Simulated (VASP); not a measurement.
# ScCl (P1) in VASP: notebook, part 2 of 2

VASP 6.6.1. Earlier steps stand in the parts before.

**3. Single point, PBE**

Input file INCAR:

```
ALGO     = Normal         # electronic algorithm
EDIFF    = 1E-6           # SCF threshold, eV
ENCUT    = 520            # plane-wave cutoff, eV
GGA      = PE             # functional
ISIF     = 2              # what is computed and relaxed
ISMEAR   = 1              # smearing method
LASPH    = True           # aspherical terms in the spheres
LCHARG   = False          # write CHGCAR
LREAL    = False          # projectors in reciprocal space
LWAVE    = False          # write WAVECAR
NBANDS   = 46             # bands
NELM     = 100            # most SCF steps
PREC     = Accurate       # precision mode
SIGMA    = 0.15           # smearing width, eV
```

Input file KPOINTS:

```
k-points
0
Gamma
  3 4 2
```

Input file POSCAR:

```
ScCl
1.0
    5.1148630000      2.8845420000      0.0285370000
   -1.7554970000      2.9720840000      0.0051180000
   -1.7002080000      1.0377660000      8.8593780000
Cl Sc
4 4
Direct
    0.2093825467      0.2874492335      0.1531481877
    0.6933709867      0.8496042618      0.1696432862
    0.2641948751      0.0767574319      0.8236946009
    0.7646388444      0.6883272476      0.8524607080
    0.1014235789      0.6822687164      0.6434865771
    0.6240462119      0.2717708722      0.6388382649
    0.4261380726      0.8347157659      0.3701310885
    0.9128179998      0.2933520665      0.3577734844
```

Potentials or basis: VASP PAW PBE potentials, release 64 (Cl, Sc_sv).

The run is started by

```
> cat potpaw_PBE.64/Cl/POTCAR potpaw_PBE.64/Sc_sv/POTCAR > POTCAR
> mpirun -np 1 vasp_std > vasp.out
```

It took 2 min on 1 thread of Intel Xeon Platinum 8488C (Sapphire Rapids), shared host; peak memory 0.32 GiB.

The run converged. Its results:

| Property | Result |
| --- | --- |
| Free energy | -42.4798 eV |
| Pressure | 1.9 GPa |
| Largest force | 1.386 eV/Å |
| Band gap on the k mesh | none (metal or under the smearing width) |

Forces in eV/Å, atoms in the order of the input:
```
Cl  -0.592  0.198  0.978
Cl   0.293  0.326  0.602
Cl   0.067  0.724 -0.054
Cl   0.559 -0.394 -1.206
Sc  -0.037  0.144  0.308
Sc  -0.180 -0.695  1.154
Sc  -0.194 -0.327 -0.930
Sc   0.083  0.024 -0.852
```

Stress tensor (GPa, compression positive):
```
 2.57  0.30  1.20
 0.30  2.35 -0.22
 1.20 -0.22  0.91
```

Levels at points of the mesh, in eV from the Fermi level:
```tsv
k point	band 33	band 34	band 35	band 36	band 37	band 38	band 39	band 40
(0.00, 0.00, 0.00)	-2.35	-0.68	-0.33	-0.11	0.10	1.17	1.32	1.45
(0.00, 0.50, 0.00)	-0.97	-0.90	-0.13	-0.03	0.09	0.11	1.57	1.67
(0.00, 0.00, 0.50)	-1.73	-0.72	-0.42	-0.27	0.06	1.18	1.37	1.46
(0.00, 0.50, 0.50)	-0.89	-0.86	-0.13	0.00	0.10	0.12	1.52	1.68
```

Caveat: the k mesh is coarse (spacing up to 0.46 Å⁻¹), so the values aren't converged; forces of over 1 eV/Å show positions far from the minimum, so gaps and moduli don't describe the material at rest.

**4. Single point, PBE**

Input file INCAR:

```
SYSTEM = ScCl
PREC = Accurate
ENCUT = 520
EDIFF = 1E-7
ISMEAR = 1
SIGMA = 0.15
LREAL = .FALSE.
LASPH = .TRUE.
NELM = 100
ALGO = Normal
ISIF = 2
LWAVE = .FALSE.
LCHARG = .TRUE.
GGA = PE
LELF = .TRUE.
LVHAR = .TRUE.
NBANDS = 46
```

Input file KPOINTS:

```
regular mesh
0
G
  3 4 2
  0 0 0
```

Input file POSCAR:

```
ScCl
1.0
    5.1148630000      2.8845420000      0.0285370000
   -1.7554970000      2.9720840000      0.0051180000
   -1.7002080000      1.0377660000      8.8593780000
Cl Sc
4 4
Direct
    0.2082003441      0.2600662381      0.1576999613
    0.7124595355      0.8201724532      0.1759029697
    0.2494418313      0.1612415859      0.8271103732
    0.7806557441      0.7160280120      0.8470188083
    0.0877162638      0.6758496587      0.6449573370
    0.6065970040      0.2340019246      0.6567666398
    0.4231998865      0.8269690318      0.3506934366
    0.9317960351      0.3016247770      0.3508845227
```

Potentials or basis: VASP PAW PBE potentials, release 64 (Cl, Sc_sv).

The run is started by

```
> cat potpaw_PBE.64/Cl/POTCAR potpaw_PBE.64/Sc_sv/POTCAR > POTCAR
> mpirun -np 1 vasp_std > vasp.out
```

OUTCAR:

```text
SYSTEM = ScCl
   PREC = Accurate
   ENCUT = 520
   EDIFF = 1E-7
   ISMEAR = 1
   LREAL = .FALSE.
   LASPH = .TRUE.
   NELM = 100
   ISIF = 2
   GGA = PE

 ion  position               nearest neighbor table
   1  0.208  0.260  0.158-   7 2.35   8 2.53   7 3.05
   2  0.712  0.820  0.176-   8 2.44   7 2.44   8 2.73
   3  0.249  0.161  0.827-   5 2.32   5 2.67   6 2.71
   4  0.781  0.716  0.847-   6 2.39   5 2.72   6 2.74
   5  0.088  0.676  0.645-   3 2.32   3 2.67   4 2.72   8 3.16   6 3.19   8 3.23   6 3.42
   6  0.607  0.234  0.657-   4 2.39   3 2.71   4 2.74   5 3.19   7 3.21   5 3.42   7 3.42
   7  0.423  0.827  0.351-   1 2.35   2 2.44   1 3.05   6 3.21   8 3.35   8 3.38   8 3.38   6 3.42

   8  0.932  0.302  0.351-   2 2.44   1 2.53   2 2.73   5 3.16   5 3.23   7 3.35   7 3.38   7 3.38

  LATTYP: Found a triclinic cell.
 ALAT       =     3.4518225931
 B/A-ratio  =     1.9560045091
 C/A-ratio  =     2.6306514350
 COS(alpha) =     0.0108359261
 COS(beta)  =     0.1950707660
 COS(gamma) =     0.4938309915

  Lattice vectors:
[... 185 lines left out ...]
 cond. band min:       4.3827183186   @ k =   0.0000   0.2500  -0.0000
 fundamental gap:      0.0259571696
 Fermi energy:         4.3603465477

 k-point     1 :       0.0000    0.0000    0.0000
  band No.  band energies     occupation
      1     -45.5120      2.00000
      2     -45.4307      2.00000
      3     -45.3906      2.00000
      4     -45.2879      2.00000
      5     -24.2499      2.00000
      6     -24.2466      2.00000
[... 675 lines left out ...]
     45       7.2379     -0.00000
     46       7.3747      0.00000

------------------------ aborting loop because EDIFF is reached ----------------------------------------

  FORCE on cell =-STRESS in cart. coord.  units (eV):
  Direction    XX          YY          ZZ          XY          YZ          ZX
  --------------------------------------------------------------------------------------
  -------------------------------------------------------------------------------------
  Total        6.8980502      2.9803210      4.9468291     -0.9912193     -3.4427255      4.7065579
  in kB       61.5428297     26.5897442     44.1344802     -8.8434320    -30.7152114     41.9908359
  external PRESSURE =      44.0890180 kB  Pullay stress =       0.0000000 kB

 VOLUME and BASIS-vectors are now :
 -----------------------------------------------------------------------------
  energy-cutoff  :      520.00
  volume of cell :      179.58
      direct lattice vectors                 reciprocal lattice vectors
     5.114863000  2.884542000  0.028537000     0.146594348  0.086556721  0.017993956
    -1.755497000  2.972084000  0.005118000    -0.142140243  0.252605337 -0.056867785
    -1.700208000  1.037766000  8.859378000    -0.000390083 -0.000424737  0.112849633

 POSITION                                       TOTAL-FORCE (eV/Angst)
 -----------------------------------------------------------------------------------
      0.34025      1.53716      1.40440        -0.802737      0.749347     -0.408532
      1.90525      4.67529      1.58292        -0.124239      0.399011     -0.462879
     -0.41346      2.05710      7.33563         1.378536     -0.226537      0.531044
      1.29585      5.25894      7.53000         0.579215     -0.911112     -0.057693
     -1.83436      2.93102      5.71988        -0.741199      1.084833     -1.059507
      1.57523      3.12680      5.83705        -0.611933     -0.100143     -0.771959
      0.11662      4.04250      3.12323         0.296706     -0.557568      1.505393
      3.63993      3.94839      3.13675         0.025653     -0.437831      0.724133
 -----------------------------------------------------------------------------------
    total drift:                                0.000099     -0.000078     -0.000471

  FREE ENERGIE OF THE ION-ELECTRON SYSTEM (eV)
  ---------------------------------------------------
  free  energy   TOTEN  =       -42.3736011735 eV

  energy  without entropy=      -42.3552195167  energy(sigma->0) =      -42.36747395
```

It took 2.1 min on 1 thread of Intel Xeon Platinum 8488C (Sapphire Rapids), shared host; peak memory 0.32 GiB.

What came out:

| Quantity | Value |
| --- | --- |
| Free energy | -42.3736 eV |
| Pressure | 4.4 GPa |
| Largest force | 1.688 eV/Å |
| Band gap on the k mesh | none (metal or under the smearing width) |

Forces in eV/Å, atoms in the order of the input:
```
Cl  -0.803  0.749 -0.409
Cl  -0.124  0.399 -0.463
Cl   1.379 -0.227  0.531
Cl   0.579 -0.911 -0.058
Sc  -0.741  1.085 -1.060
Sc  -0.612 -0.100 -0.772
Sc   0.297 -0.558  1.505
Sc   0.026 -0.438  0.724
```

Stress tensor (GPa, compression positive):
```
 6.15 -0.88  4.20
-0.88  2.66 -3.07
 4.20 -3.07  4.41
```

Levels at points of the mesh, in eV from the Fermi level:
| k point | band 34 | band 35 | band 36 | band 37 | band 38 | band 39 |
| --- | --- | --- | --- | --- | --- | --- |
| (0.00, 0.00, 0.00) | -0.67 | -0.36 | -0.08 | 0.10 | 1.00 | 1.08 |
| (0.00, 0.50, 0.00) | -0.89 | -0.13 | -0.08 | 0.05 | 0.14 | 1.40 |
| (0.00, 0.00, 0.50) | -0.69 | -0.36 | -0.29 | -0.05 | 1.00 | 1.11 |
| (0.00, 0.50, 0.50) | -0.81 | -0.11 | -0.06 | 0.05 | 0.17 | 1.31 |

Caveat: the k mesh is coarse (spacing up to 0.46 Å⁻¹), so the values aren't converged; forces of over 1 eV/Å show positions far from the minimum, so gaps and moduli don't describe the material at rest.
